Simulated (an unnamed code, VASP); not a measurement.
## Cross-check of ZrN (ZrN strained to the junction's net) between VASP and the unnamed code

One calculation is typed for both programs; each brings its own data sets. How far apart do they land? The cell is generated by rule, not measured, and may not be a known phase. The structure shown is the end of the unnamed-code relaxation below.

Calculated with the unnamed code; plane waves, with VASP 6.6.1 beside it; PBE.

## (1) Starting point

The structure is trigonal, space group R-3m (No. 166). The conventional cell has a = 3.220 Å, b = 3.220 Å, c = 8.017 Å, α = 90.00°, β = 90.00°, γ = 120.00°. Nearest to Zr lie 6 N at 2.29 Å. Nearest to N lie 6 Zr at 2.29 Å. Farther neighbours and most contacts between anions are not listed.

## (2) the unnamed code: relaxation, PBE

The unnamed code runs on its default PAW (the set named soft_2) files.

This run makes the geometry at which the two programs are then compared.

Input file input.yaml:

```yaml
crystal:
  lattice:
    - [3.22, 0.0, 0.0]
    - [-1.61, 2.7886018002, 0.0]
    - [0.0, 0.0, 8.023487435]
  atoms:
    - { symbol: Zr, position: [0.0, 0.0, 0.0] }
    - { symbol: "N", position: [0.3333333333, 0.6666666667, 0.1666666667] }
    - { symbol: Zr, position: [0.6666666667, 0.3333333333, 0.3333333333] }
    - { symbol: "N", position: [0.0, 0.0, 0.5] }
    - { symbol: Zr, position: [0.3333333333, 0.6666666667, 0.6666666667] }
    - { symbol: "N", position: [0.6666666667, 0.3333333333, 0.8333333333] }
kpoints:
  mp_grid: { grid: [12, 12, 4] }
scf:
  occupations: { method: fermi_dirac, width: 0.1 }
  max_iter: 150
hamiltonian:
  xc: pbe
relax:
  f_tol: 0.01
  max_steps: 40
  cell: { fix: [a, b, angles] }
```

The run is started by

```bash
$ dft run input.yaml --threads 4 --pin off --max-ram 12288MiB --backend cpu --events-out ev --progress --plain --runs-dir out
```

Numbers of over 12 decimals in the logs are rounded to 6 here.

The log of the run:

```text
Engine: dft, x86_64-unknown-linux-gnu
Pseudopotentials: kind: paw
Pseudopotential: Zr, paw, valence charge 12, recommended cutoff 420 eV (normal), Zr.paw
Pseudopotential: N, paw, valence charge 5, recommended cutoff 420 eV (normal), N.paw
Functional definition: PBE
  parameter kappa = 0.804
  parameter beta = 0.066725
  exchange = pbe_x(kappa = kappa, mu = beta*pi^2/3)
  correlation = pbe_c(beta = beta)
Crystal: 6 atoms, lattice volume = 72.045 Å³
Basis set: ecut = 420 eV, 1443 PW (Γ), exchange–correlation on 48×48×108 points (8 copies of the dense FFT grid, shifted against one another)
Bands: 32, of which v1, the nominal top of the filled ones, is band 26 counted from 1 (25 counted from 0)
Symmetry: 36 space group operations
Space group: R-3m (ITA 166), of the structure as read, at distance tolerance 4.2e-5 Å
k-points: 69 of 576
Non-local potential: Zr, projectors of the file, l = 0: 3, l = 1: 2, l = 2: 2, l = 3: 2
Non-local potential: N, projectors of the file, l = 0: 2, l = 1: 2, l = 2: 1
PAW form: soft (Blöchl's): semilocal exchange-correlation on the pseudo side does not see the compensation charge
PAW one-centre angular grid: Zr, 590 points (default); XC on 64 Gauss nodes
PAW one-centre angular grid: N, 110 points (default); XC on 64 Gauss nodes
Initial density: superposition of atomic densities (neutral atoms: chi_scale 0, normalization atom), corrected by the library's trained network
Initial wavefunctions: pseudopotential atomic-orbital guess
Functional: x = pbe(κ = 0.804, μ = 0.219515), c = pbe(β = 0.066725)
SCF iter   1: F=—  HF=-13713.953655 eV  |F-HF|=—  |Δ(HF+E_count)|=         —  Δρ=1.27e-3  dr2=1.19e-3  ethr=1.77e-3  ⟨swp⟩=4.7  Hψ=8386  notcnv=0
preconditioner: auto → Kerker (q_TF=auto, 2.576 Å⁻¹)  [metal: Δε(μ)=0.097 eV  Ē_g=17.421 eV  σ=0.100 eV  W_gap=0.23  n_scr=24 (ndim 8)  ℏωp=29.3 eV  f_vac=0.000  D(μ)=1.88/eV (n_scr^D=4)]
SCF iter   2: F=—  HF=-13713.951539 eV  |F-HF|=—  |Δ(HF+E_count)|=   2.12e-3  Δρ=4.49e-4  dr2=6.85e-5  ethr=2.34e-6  ⟨swp⟩=2.0  Hψ=4514  notcnv=0
SCF iter   3: F=—  HF=-13713.951606 eV  |F-HF|=—  |Δ(HF+E_count)|=   6.60e-5  Δρ=2.26e-4  dr2=1.87e-5  ethr=1.34e-7  ⟨swp⟩=2.1  Hψ=2896  notcnv=0
SCF iter   4: F=—  HF=-13713.951622 eV  |F-HF|=—  |Δ(HF+E_count)|=   1.66e-5  Δρ=3.46e-5  dr2=5.02e-7  ethr=3.67e-8  ⟨swp⟩=3.0  Hψ=4164  notcnv=0
iter 5 did not close the SCF: its close was put off for the readings that it lacked (scf_convergence_deferred on its scf_iter line)
SCF iter   5: F=-13713.951622 eV  HF=-13713.951622 eV  |F-HF|=3.31e-8  |Δ(HF+E_count)|=   1.92e-7  Δρ=1.03e-5  dr2=7.89e-8  ethr=9.85e-10  ⟨swp⟩=2.0  Hψ=3021  notcnv=0
SCF iter   6: F=-13713.951622 eV  HF=-13713.951622 eV  |F-HF|=6.15e-10  |Δ(HF+E_count)|=   2.71e-9  Δρ=2.41e-6  dr2=2.76e-9  ethr=1.55e-10  ⟨swp⟩=2.0  Hψ=7247  notcnv=0
SCF 1 converged in 6 iterations: F = -13713.951622 eV  dr2 = 2.76e-9
  greatest PAW one-centre occupation: 0.996 electrons in one spin orbital (limit 2), on the Zr atom at site 4 (counted from 0), in its partial waves of l = 0
relax step   1: F+E_penalty+E_count = -13713.95162226 eV  Δ(F+E_penalty+E_count) = +0.000e0 eV  max|allowed force component| = 5.591e-27 eV/Å  Δτ_max = 0.0000 Å  P = +2.528 GPa  Ω = 72.045 Å³  fix = [a, b, alpha, beta, gamma]  reactions: a +3.975, b +3.975 GPa  (6 SCF iters, dr2 threshold 1.00e-7 eV, accepted)
[...]
relax step   2: F+E_penalty+E_count = -13713.95190172 eV  Δ(F+E_penalty+E_count) = -2.795e-4 eV  max|allowed force component| = 1.229e-25 eV/Å  Δτ_max = 0.0000 Å  P = +2.974 GPa  Ω = 71.924 Å³  energy of the carried Pulay correction = +2.773e-4 eV  fix = [a, b, alpha, beta, gamma]  reactions: a +4.280, b +4.280 GPa  (4 SCF iters, dr2 threshold 3.35e-7 eV, accepted)
[...]
relax step   3: F+E_penalty+E_count = -13713.95183185 eV  Δ(F+E_penalty+E_count) = +6.988e-5 eV  max|allowed force component| = 8.342e-27 eV/Å  Δτ_max = 0.0000 Å  P = +2.752 GPa  Ω = 71.984 Å³  energy of the carried Pulay correction = +1.396e-4 eV  fix = [a, b, alpha, beta, gamma]  reactions: a +4.128, b +4.128 GPa  (3 SCF iters, dr2 threshold 3.25e-7 eV, accepted)
[...]
relax step   4: F+E_penalty+E_count = -13713.95170854 eV  Δ(F+E_penalty+E_count) = +1.233e-4 eV  max|allowed force component| = 2.466e-28 eV/Å  Δτ_max = 0.0000 Å  P = +2.749 GPa  Ω = 71.984 Å³  fix = [a, b, alpha, beta, gamma]  reactions: a +4.126, b +4.126 GPa  stress off target by 5.78e-3 GPa on what of the cell is left free  SCF on the basis re-selected at this cell (its energy is not comparable with the rows above)  (5 SCF iters)
basis re-selected at this cell: Δ(F+E_penalty+E_count) = +1.233e-4 eV, ΔP = -0.003 GPa vs the last step (what re-selecting the basis moved, of the pressure what is left beyond the Pulay correction that the steps carried, after the strain that the cell walked since its last selection, with what the two solves' SCF thresholds leave and, on support functions, any second-order correction that the steps lacked; it is no m [...]
SCF converged after 5 iterations
Free energy (F): -13713.951709 eV
Harris-Foulkes:  -13713.951709 eV  (|F-HF|=1.82e-12)
Internal energy: -13713.889413 eV  (E = F + TS)
E sigma→0 (E₀):  -13713.920561 eV
Entropy (-TS):   -0.062296 eV (-10.383 meV/atom)
Fermi energy:    17.742600 eV
--- Per-component energies (eV) ---
  E_band       = -73.891346
  E_kinetic    = 1403.787203
  E_local      = -1861.237197  (includes V_loc(G=0)·N_el)
  E_nonlocal   = 369.544517
  E_hartree    = 560.878178
  E_xc         = -673.186585
  E_vxc        = -812.757268  (∫ρ·V_xc dr)
  E_paw        = -9241.375632  (= ΣΔE_a)
  E_vpaw       = -294.985310  (= ΣTr[D̂ρ^β])
  E_aug_tail   = 0.000346  (compensation charges beyond the density's cutoff)
  E_ewald      = -4272.300244
  E_smearing   = -0.062296  (= −TS)
  E_closure    = -0.000000  (closes the sum)
  Σ components = -13713.951709   (vs F -13713.951709, Δ=0.00e0)
--- Forces (eV/Å), atoms counted from 1 ---
  atom   1  Zr     0.00000000    -0.00000000     0.00000000
  atom   2  N      0.00000000    -0.00000000     0.00000000
  atom   3  Zr    -0.00000000    -0.00000000     0.00000000
  atom   4  N      0.00000000     0.00000000     0.00000000
  atom   5  Zr    -0.00000000    -0.00000000     0.00000000
  atom   6  N     -0.00000000    -0.00000000     0.00000000
  max |Σ_I F_I| component: 5.42e-28 eV/Å
--- Stress (GPa, compression-positive) ---
        4.126264       0.000000       0.000000
        0.000000       4.126264      -0.000000
        0.000000      -0.000000      -0.005779
  P = ⅓ Tr σ = 2.7489 GPa (27.489 kbar)
--- Relaxed structure (3 steps of the walk, 3 accepted, 1 SCFs on fresh bases) ---
  F+E_penalty+E_count = -13713.95170854 eV   max|allowed force component| = 2.466e-28 eV/Å   (the final SCF, on the basis selected at the relaxed cell)
  cell:  # Å, volume = 71.9841 Å³
    - [3.220000, 0, 0]
    - [-1.610000, 2.788602, 0]
    - [0, 0, 8.016668]
  atoms:
    - { symbol: Zr, position: [0, 0, 0] }
    - { symbol: N, position: [0.333333, 0.666667, 0.166667] }
    - { symbol: Zr, position: [0.666667, 0.333333, 0.333333] }
    - { symbol: N, position: [0, 0, 0.5] }
    - { symbol: Zr, position: [0.333333, 0.666667, 0.666667] }
    - { symbol: N, position: [0.666667, 0.333333, 0.833333] }
```

Run time: 6.5 s. Hardware: 4 threads of Intel Xeon Platinum 8488C (Sapphire Rapids), shared host; peak memory 0.53 GiB.

## (3) VASP: single point, PBE

The same cell, functional, mesh and smearing now go to VASP, with its own data sets.

Lines of VASP's logs that name or quote its potential files are left out.

Input file INCAR:

```
SYSTEM = ZrN
PREC = Accurate
ENCUT = 600
EDIFF = 1E-06
NELM = 120
ISMEAR = -1
SIGMA = 0.1
LREAL = .FALSE.
ALGO = Normal
GGA = PE
NBANDS = 31
LASPH = .TRUE.
LORBIT = 11
LWAVE = .FALSE.
LCHARG = .FALSE.
ISIF = 2
GGA_COMPAT = .FALSE.
KPAR = 2
```

Input file POSCAR:

```
ZrN
1.0
    3.2200000000      0.0000000000      0.0000000000
   -1.6100000000      2.7886018002      0.0000000000
    0.0000000000      0.0000000000      8.0166680831
Zr N
3 3
Direct
    0.0000000000      0.0000000000      0.0000000000
    0.6666666667      0.3333333333      0.3333333333
    0.3333333333      0.6666666667      0.6666666667
    0.3333333333      0.6666666667      0.1666666667
    0.0000000000      0.0000000000      0.5000000000
    0.6666666667      0.3333333333      0.8333333333
```

Input file KPOINTS:

```
Automatic mesh
0
Gamma
12 12 4
0 0 0
```

Potentials, in the order of the species: Zr_sv and N (PBE family, release 64).

The run is started by

```bash
$ mpirun -np 2 vasp_std
```

The log of the run:

```text
[banner, memory and clock lines left out]
running    2 mpi-ranks, on    1 nodes
 distrk:  each k-point on    1 cores,    2 groups
 distr:  one band on    1 cores,    1 groups

 POSCAR found type information on POSCAR ZrN
 POSCAR found :  2 types and       6 ions
 LDA part: xc-table for (Slater+PW92), standard interpolation
 POSCAR, INCAR and KPOINTS ok, starting setup
 FFT: planning ... GRIDC
 FFT: planning ... GRID_SOFT
 FFT: planning ... GRID
 WAVECAR not read
 entering main loop
       N       E                     dE             d eps       ncg     rms          rms(c)
DAV:   1     0.540246870156E+03    0.54025E+03   -0.30748E+04  4278   0.188E+03
DAV:   2    -0.218733719564E+02   -0.56212E+03   -0.54711E+03  4978   0.502E+02
DAV:   3    -0.692191672641E+02   -0.47346E+02   -0.46867E+02  6797   0.127E+02
DAV:   4    -0.714677237630E+02   -0.22486E+01   -0.22455E+01  6283   0.241E+01
DAV:   5    -0.715266796957E+02   -0.58956E-01   -0.58942E-01  5968   0.381E+00    0.380E+01
DAV:   6    -0.612167407421E+02    0.10310E+02   -0.64736E+01  4964   0.404E+01    0.163E+01
DAV:   7    -0.611679757357E+02    0.48765E-01   -0.57483E+00  6747   0.109E+01    0.930E+00
DAV:   8    -0.611460446074E+02    0.21931E-01   -0.33481E-01  5155   0.385E+00    0.964E-01
DAV:   9    -0.611356839025E+02    0.10361E-01   -0.13327E-01  5961   0.150E+00    0.665E-01
DAV:  10    -0.611350522615E+02    0.63164E-03   -0.17113E-02  5394   0.868E-01    0.168E-01
DAV:  11    -0.611351355717E+02   -0.83310E-04   -0.65537E-04  6521   0.194E-01    0.444E-02
DAV:  12    -0.611351123922E+02    0.23180E-04   -0.49190E-05  5853   0.421E-02    0.116E-02
DAV:  13    -0.611351127706E+02   -0.37844E-06   -0.26203E-06  4177   0.116E-02
   1 F= -.61135113E+02 E0= -.61103981E+02  d E =-.622635E-01
```

From OUTCAR (step 3):

```text
ion  position               nearest neighbor table
   1  0.000  0.000  0.000-   4 2.29   6 2.29   6 2.29   4 2.29   6 2.29   4 2.29   2 3.26   3 3.26
                             3 3.26   2 3.26   2 3.26   3 3.26
   2  0.667  0.333  0.333-   4 2.29   4 2.29   4 2.29   5 2.29   5 2.29   5 2.29   1 3.26   1 3.26
                             1 3.26   3 3.26   3 3.26   3 3.26
   3  0.333  0.667  0.667-   6 2.29   6 2.29   6 2.29   5 2.29   5 2.29   5 2.29   1 3.26   1 3.26
                             1 3.26   2 3.26   2 3.26   2 3.26
   4  0.333  0.667  0.167-   2 2.29   2 2.29   2 2.29   1 2.29   1 2.29   1 2.29
   5  0.000  0.000  0.500-   2 2.29   3 2.29   2 2.29   3 2.29   2 2.29   3 2.29
   6  0.667  0.333  0.833-   3 2.29   3 2.29   3 2.29   1 2.29   1 2.29   1 2.29

  LATTYP: Found a hexagonal cell.
 ALAT       =     3.2200000000
 C/A-ratio  =     2.4896484730

 Subroutine GETGRP returns: Found 12 space group operations
 (whereof 12 operations were pure point group operations)

The static configuration has the point symmetry D_3d.

 Found     69 irreducible k-points:

   k-points           NKPTS =     69   k-points in BZ     NKDIM =     69   number of bands    NBANDS=     31

   dimension x,y,z NGX =    28 NGY =   28 NGZ =   64
   dimension x,y,z NGXF=    56 NGYF=   56 NGZF=  128

   ENCUT  =  600.0 eV  44.10 Ry    6.64 a.u.   6.43  6.43 16.01*2*pi/ulx,y,z

   NELECT =      51.0000    total number of electrons

 k-points in reciprocal lattice and weights: Automatic mesh
   0.00000000  0.00000000  0.00000000       0.002
   0.08333333 -0.00000000  0.00000000       0.010
   0.16666667  0.00000000  0.00000000       0.010
   0.25000000  0.00000000  0.00000000       0.010
   0.33333333 -0.00000000  0.00000000       0.010
   0.41666667  0.00000000  0.00000000       0.010
   0.50000000  0.00000000  0.00000000       0.005
   0.08333333  0.08333333  0.00000000       0.010
   0.16666667  0.08333333  0.00000000       0.021
[...]
0.33333333  0.25000000  0.50000000       0.021
   0.33333333  0.33333333  0.50000000       0.003

 average (electrostatic) potential at core
       1 -72.2682       2 -72.2682       3 -72.2682       4 -57.5173       5 -57.5173
       6 -57.5173

 E-fermi :  12.0061

 k-point     1 :       0.0000    0.0000    0.0000
  band No.  band energies     occupation
    ...
     23       9.3877      2.00000
     24       9.3877      2.00000
     25      11.4709      1.99057
     26      11.6941      1.91541
     27      11.6941      1.91541
     28      13.4116      0.00000
     29      13.4116      0.00000
     30      13.6207      0.00000
     31      13.6208      0.00000

 k-point     2 :       0.0833   -0.0000    0.0000
  band No.  band energies     occupation
    ...
     23       9.0073      2.00000
     24       9.1169      2.00000
     25      11.5660      1.97577
     26      11.8567      1.63317
     27      11.9744      1.15726
     28      12.6195      0.00432
     29      13.1823      0.00002
     30      13.6359      0.00000
     31      13.8991      0.00000

 k-point     3 :       0.1667    0.0000    0.0000
  band No.  band energies     occupation
    ...
     22       7.5699      2.00000
     23       8.3295      2.00000
     24       8.5574      2.00000
     25      11.5500      1.97932
     26      11.5769      1.97302
     27      12.4393      0.02593
     28      12.6347      0.00372
     29      13.3215      0.00000
     30      13.5810      0.00000
     31      14.6307      0.00000

  Total        1.9205723      1.9205723      0.0665904      0.0000000      0.0000000     -0.0000000
  in kB       42.7469338     42.7469338      1.4821286      0.0000000      0.0000000     -0.0000000
  external PRESSURE =      28.9919987 kB  Pullay stress =       0.0000000 kB

  energy-cutoff  :      600.00
  volume of cell :       71.98
      direct lattice vectors                 reciprocal lattice vectors
     3.220000000  0.000000000  0.000000000     0.310559006  0.179301326  0.000000000
    -1.610000000  2.788601800  0.000000000     0.000000000  0.358602652  0.000000000
     0.000000000  0.000000000  8.016668083     0.000000000  0.000000000  0.124740103

 POSITION                                       TOTAL-FORCE (eV/Angst)
 -----------------------------------------------------------------------------------
      0.00000      0.00000      0.00000        -0.000000     -0.000000      0.000000
      1.61000      0.92953      2.67222         0.000000     -0.000000      0.000000
     -0.00000      1.85907      5.34445        -0.000000     -0.000000     -0.000000
     -0.00000      1.85907      1.33611         0.000000      0.000000     -0.000000
      0.00000      0.00000      4.00833         0.000000     -0.000000      0.000000
      1.61000      0.92953      6.68056         0.000000     -0.000000      0.000000
 -----------------------------------------------------------------------------------
    total drift:                               -0.000000      0.000000      0.000000

  FREE ENERGIE OF THE ION-ELECTRON SYSTEM (eV)
  ---------------------------------------------------
  free  energy   TOTEN  =       -61.1351127706 eV

  energy  without entropy=      -61.0728492895  energy(sigma->0) =      -61.10398103

 total charge
# of ion       s       p       d       tot
------------------------------------------
    1        2.161   6.032   1.677   9.871
    2        2.161   6.032   1.677   9.871
    3        2.161   6.032   1.677   9.871
    4        1.240   2.469   0.000   3.709
    5        1.240   2.469   0.000   3.709
    6        1.240   2.469   0.000   3.709
--------------------------------------------------
tot         10.203  25.505   5.032  40.740

[... 3 further parts left out ...]
```

The run ends at a pressure of 2.90 GPa.

## (4) Comparison

Known differences besides the potentials themselves: the cutoff is 420 eV in the unnamed code and 600 eV in VASP; the unnamed code's pressure holds a Pulay correction, VASP's none. Total energies have different zeros and are not compared.

The two programs side by side:

```tsv
quantity	unnamed code	VASP	difference
pressure (GPa)	2.75	2.90	-0.15
```

## (5) What came out

| Property | Result |
| --- | --- |
| difference in pressure (single point, PBE) | -0.15 GPa |

**Reading.** The difference in pressure is -0.15 GPa (single point, PBE), within the 1 GPa picked in this series as the mark of a large difference. Such differences can come from data sets, numerical settings and the points named under the comparisons, not from the functional's error against experiment.

[Lines on the potential files, build, host, timing and source positions are cut from VASP's logs without a mark.]

[Logs are printed without paths, hosts, clocks, repeated set-up lines and the standing remarks that a program may print on its own settings, such as how far it seeks lower states.]

[Hosts, paths, dates, database ids (printed as entryN), source tags and the programs' standing remarks are cut or masked in the printed files.]

[VASP runs that did not converge can be left out without a line of their own.]
